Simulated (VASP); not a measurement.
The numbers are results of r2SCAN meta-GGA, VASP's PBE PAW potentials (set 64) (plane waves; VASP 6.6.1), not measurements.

Input for VASP

**INCAR**
```
# general
SYSTEM  = PtTe2
PREC    = Accurate
ENCUT   = 400
LREAL   = F
LASPH   = T

# electronic loop
EDIFF   = 1E-7
NELM    = 100
ALGO    = Normal
LMAXMIX = 6
LMIXTAU = T

# smearing
ISMEAR  = -5

# functional
METAGGA = R2SCAN

# ions
ISIF    = 2

# output
LWAVE   = F
LCHARG  = F
LORBIT  = 11
NEDOS   = 601

# other
LEFG    = T
```

KPOINTS:
```
Automatic mesh
0
Gamma
10 10 6
0 0 0
```

File KPOINTS_OPT:
```
k-points along high-symmetry lines
6
Line-mode
Reciprocal
  0.000000   0.000000   0.000000 ! GAMMA
  0.500000   0.000000   0.000000 ! M

  0.500000   0.000000   0.000000 ! M
  0.333333   0.333333   0.000000 ! K

  0.333333   0.333333   0.000000 ! K
  0.000000   0.000000   0.000000 ! GAMMA

  0.000000   0.000000   0.000000 ! GAMMA
  0.000000   0.000000   0.500000 ! A

  0.000000   0.000000   0.500000 ! A
  0.500000   0.000000   0.500000 ! L

  0.500000   0.000000   0.500000 ! L
  0.333333   0.333333   0.500000 ! H

  0.333333   0.333333   0.500000 ! H
  0.000000   0.000000   0.500000 ! A

  0.500000   0.000000   0.500000 ! L
  0.500000   0.000000   0.000000 ! M

  0.333333   0.333333   0.500000 ! H
  0.333333   0.333333   0.000000 ! K
```

File POSCAR:
```
PtTe2
1.0
  2.0233782764  -3.5045935960   0.0000000000
  2.0233782764   3.5045935960   0.0000000000
  0.0000000000   0.0000000000   5.4814861267
Te Pt
2 1
Direct
  0.3333330000   0.6666670000   0.2492843384
  0.6666670000   0.3333330000   0.7507156616
  1.0000000000   0.0000000000   0.0000000000
```

POTCAR, in this order: Te Pt (PBE.64 set). Program: vasp_std.

The resulting files:

**OUTCAR**
```
 ion  position               nearest neighbor table
   1  0.333  0.667  0.249-   3 2.71   3 2.71   3 2.71   2 3.60   2 3.60   2 3.60   2 3.61   2 3.61
                             2 3.61
   2  0.667  0.333  0.751-   3 2.71   3 2.71   3 2.71   1 3.60   1 3.60   1 3.60   1 3.61   1 3.61
                             1 3.61
   3  0.000  0.000  0.000-   1 2.71   2 2.71   2 2.71   1 2.71   2 2.71   1 2.71
  LATTYP: Found a hexagonal cell.
 ALAT       =     4.0467562223
 C/A-ratio  =     1.3545382587
 Subroutine PRICEL returns:
 Original cell was already a primitive cell.
 Subroutine GETGRP returns: Found 12 space group operations
The static configuration has the point symmetry D_3d.
The dynamic configuration has the point symmetry D_3d.
 Subroutine INISYM returns: Found 12 space group operations
 Subroutine IBZKPT returns following result:
 Found     72 irreducible k-points:

 Following reciprocal coordinates:
            Coordinates               Weight
  0.000000  0.000000  0.000000      1.000000
  0.100000  0.000000  0.000000      6.000000
  0.200000  0.000000  0.000000      6.000000
  0.300000 -0.000000  0.000000      6.000000
  0.400000  0.000000  0.000000      6.000000
  0.500000  0.000000  0.000000      3.000000
  0.100000  0.100000  0.000000      6.000000
  0.200000  0.100000  0.000000     12.000000
  0.300000  0.100000  0.000000     12.000000
  0.400000  0.100000  0.000000     12.000000
  0.200000  0.200000  0.000000      6.000000
  0.300000  0.200000  0.000000     12.000000
  0.400000  0.200000  0.000000      6.000000
  0.300000  0.300000  0.000000      6.000000
  0.000000  0.000000  0.166667      2.000000
  0.100000  0.000000  0.166667      6.000000
  0.000000  0.100000  0.166667      6.000000
  0.200000  0.000000  0.166667      6.000000
  0.000000  0.200000  0.166667      6.000000
  0.300000 -0.000000  0.166667      6.000000
 -0.000000  0.300000  0.166667      6.000000
  0.400000  0.000000  0.166667      6.000000
  0.000000  0.400000  0.166667      6.000000
  0.500000  0.000000  0.166667      6.000000
  0.100000  0.100000  0.166667     12.000000
  0.200000  0.100000  0.166667     12.000000
 -0.100000  0.300000  0.166667     12.000000
  0.300000  0.100000  0.166667     12.000000
 -0.100000  0.400000  0.166667     12.000000
  0.400000  0.100000  0.166667     12.000000
 -0.100000  0.500000  0.166667     12.000000
  0.200000  0.200000  0.166667     12.000000
  0.300000  0.200000  0.166667     12.000000
 -0.200000  0.500000  0.166667     12.000000
  0.400000  0.200000  0.166667     12.000000
  0.300000  0.300000  0.166667     12.000000
  0.000000  0.000000  0.333333      2.000000
  0.100000  0.000000  0.333333      6.000000
  0.000000  0.100000  0.333333      6.000000
  0.200000  0.000000  0.333333      6.000000
   k-points           NKPTS =     72   k-points in BZ     NKDIM =     72   number of bands    NBANDS=     15
   number of dos      NEDOS =    601   number of ions     NIONS =      3
   total plane-waves  NPLWV =  28224
   dimension x,y,z NGX =    28 NGY =   28 NGZ =   36
   dimension x,y,z NGXF=    56 NGYF=   56 NGZF=   72
   ions per type =               2   1
   PREC   = accura    normal or accurate (medium, high low for compatibility)
   ISTART =      0    job   : 0-new  1-cont  2-samecut
   ICHARG =      2    charge: 1-file 2-atom 10-const
   ISPIN  =      1    spin polarized calculation?
   LNONCOLLINEAR =      F non collinear calculations
   LSORBIT =      F    spin-orbit coupling
   INIWAV =      1    electr: 0-lowe 1-rand  2-diag
   ENCUT  =  400.0 eV  29.40 Ry    5.42 a.u.   6.60  6.60  8.94*2*pi/ulx,y,z
   NELM   =    100;   NELMIN=  2; NELMDL= -5     # of ELM steps
...
```

### OSZICAR
```
       N       E                     dE             d eps       ncg     rms          rms(c)
DAV:   1    -0.118081470848E+00   -0.11808E+00   -0.82267E+03  2184   0.102E+03
DAV:   2    -0.105165883286E+03   -0.10505E+03   -0.10301E+03  2741   0.197E+02
DAV:   3    -0.108931588054E+03   -0.37657E+01   -0.37463E+01  2678   0.408E+01
DAV:   4    -0.108974651024E+03   -0.43063E-01   -0.43044E-01  2889   0.474E+00
DAV:   5    -0.108975261745E+03   -0.61072E-03   -0.61085E-03  2713   0.468E-01    0.122E+01
DAV:   6    -0.104761668594E+03    0.42136E+01   -0.44079E+00  2216   0.210E+01    0.896E+00
DAV:   7    -0.103526890740E+03    0.12348E+01   -0.84673E-01  2195   0.975E+00    0.429E+00
DAV:   8    -0.103553458513E+03   -0.26568E-01   -0.28571E-01  2321   0.339E+00    0.110E+00
DAV:   9    -0.103630858570E+03   -0.77400E-01   -0.71893E-02  2223   0.243E+00    0.507E-01
DAV:  10    -0.103648477137E+03   -0.17619E-01   -0.14754E-02  2531   0.996E-01    0.208E-01
DAV:  11    -0.103647719525E+03    0.75761E-03   -0.38975E-03  2216   0.619E-01    0.147E-01
DAV:  12    -0.103649111276E+03   -0.13918E-02   -0.37018E-03  2265   0.635E-01    0.498E-02
DAV:  13    -0.103650151103E+03   -0.10398E-02   -0.10688E-03  2209   0.312E-01    0.196E-02
DAV:  14    -0.103650214107E+03   -0.63004E-04   -0.15208E-04  2384   0.109E-01    0.123E-02
DAV:  15    -0.103650245109E+03   -0.31002E-04   -0.10486E-05  2482   0.281E-02    0.810E-03
DAV:  16    -0.103650259705E+03   -0.14596E-04   -0.58967E-06  2293   0.280E-02    0.241E-03
DAV:  17    -0.103650259778E+03   -0.73062E-07   -0.22940E-06  2223   0.172E-02    0.291E-03
DAV:  18    -0.103650259450E+03    0.32792E-06   -0.67833E-08  1752   0.262E-03    0.892E-04
DAV:  19    -0.103650259295E+03    0.15560E-06   -0.17670E-08  1157   0.162E-03    0.395E-04
DAV:  20    -0.103650258310E+03    0.98500E-06   -0.34712E-08  1150   0.219E-03    0.143E-04
DAV:  21    -0.103650258277E+03    0.32625E-07   -0.28389E-09  1115   0.422E-04
   1 F= -.10365026E+03 E0= -.10365026E+03  d E =0.000000E+00
       N       E                     dE             ncg
```

OUTCAR:
```
------------------------ aborting loop because EDIFF is reached ----------------------------------------
  FORCE on cell =-STRESS in cart. coord.  units (eV):
  Direction    XX          YY          ZZ          XY          YZ          ZX
  --------------------------------------------------------------------------------------
  Total       -0.0044065     -0.0044065     -0.0061581     -0.0000000      0.0000000      0.0000000
  in kB       -0.0908160     -0.0908160     -0.1269153     -0.0000000      0.0000000      0.0000000
  external PRESSURE =      -0.1028491 kB  Pullay stress =       0.0000000 kB
  volume of cell :       77.74
      direct lattice vectors                 reciprocal lattice vectors
     2.023378276 -3.504593596  0.000000000     0.247111480 -0.142669895  0.000000000
     2.023378276  3.504593596  0.000000000     0.247111480  0.142669895  0.000000000
     0.000000000  0.000000000  5.481486127     0.000000000  0.000000000  0.182432278
 POSITION                                       TOTAL-FORCE (eV/Angst)
 -----------------------------------------------------------------------------------
      2.02338      1.16820      1.36645         0.000000     -0.000000     -0.015398
      2.02338     -1.16820      4.11504        -0.000000      0.000000      0.015398
      0.00000      0.00000      0.00000        -0.000000      0.000000     -0.000000
 -----------------------------------------------------------------------------------
    total drift:                                0.000000     -0.000000      0.000000
  FREE ENERGIE OF THE ION-ELECTRON SYSTEM (eV)
  ---------------------------------------------------
  free  energy   TOTEN  =      -103.6502582770 eV

  energy  without entropy=     -103.6502582770  energy(sigma->0) =     -103.65025828

 total charge

# of ion       s       p       d       tot
------------------------------------------
    1        1.399   1.897   0.064   3.359
    2        1.399   1.897   0.064   3.359
    3        0.663   0.639   8.046   9.348
--------------------------------------------------
tot          3.461   4.432   8.174  16.067

 Electric field gradients after diagonalization (V/A^2)
 (convention: |V_zz| > |V_xx| > |V_yy|)
----------------------------------------------------------------------
 ion       V_xx      V_yy      V_zz     asymmetry (V_yy - V_xx)/ V_zz
----------------------------------------------------------------------
   1      15.211    15.211   -30.422       0.000
   2      15.211    15.211   -30.422       0.000
   3     -59.962   -59.959   119.922       0.000
```
(Selected blocks of OUTCAR.)

OUTCAR:
```
 val. band max:        8.1143318019   @ k =   0.0000   0.2000   0.1667

 cond. band min:       7.7692276408   @ k =  -0.1000   0.4000   0.1667


 Fermi energy:         7.9358937419

 k-point     1 :       0.0000    0.0000    0.0000
  band No.  band energies     occupation
      1      -6.4580      2.00000
      2      -3.3476      2.00000
      3       1.0351      2.00000
      4       1.9284      2.00000
      5       1.9284      2.00000
      6       3.8460      2.00000
      7       3.8460      2.00000
      8       4.9523      2.00000
      9       7.2545      2.00000
     10       7.2545      2.00000
     11       8.9975     -0.00573
     12       9.0855      0.00000
     13       9.0855      0.00000
     14      11.2163      0.00000
     15      12.4027      0.00000

 k-point     2 :       0.1000    0.0000    0.0000
  band No.  band energies     occupation
      1      -6.3464      2.00000
      2      -3.3922      2.00000
      3       1.1581      2.00000
      4       1.9885      2.00000
      5       1.9935      2.00000
      6       3.7589      2.00000
      7       3.7938      2.00000
      8       4.8367      2.00000
      9       6.6123      2.00000
     10       7.0002      2.00000
     11       8.2969      0.09666
     12       9.2284      0.00000
     13       9.3259      0.00000
     14      11.9266      0.00000
     15      12.7796      0.00000

 k-point     3 :       0.2000    0.0000    0.0000
  band No.  band energies     occupation
      1      -6.0237      2.00000
      2      -3.5177      2.00000
      3       1.5018      2.00000
      4       2.1508      2.00000
      5       2.1819      2.00000
      6       3.3755      2.00000
      7       3.6871      2.00000
      8       4.4778      2.00000
      9       5.7305      2.00000
     10       6.4039      2.00000
     11       7.3092      2.13222
     12       9.3542      0.00000
     13       9.5405      0.00000
     14      12.0001      0.00000
     15      13.4611      0.00000
...
```

For a metal the tetrahedron method with Blöchl corrections gives inexact stress and forces. Unless said otherwise, spin-orbit coupling is left out, though it shifts the bands of the heavy elements here.

The compound is PtTe2 in the 1T layered structure. It was relaxed first, which changed the volume by +6 %.
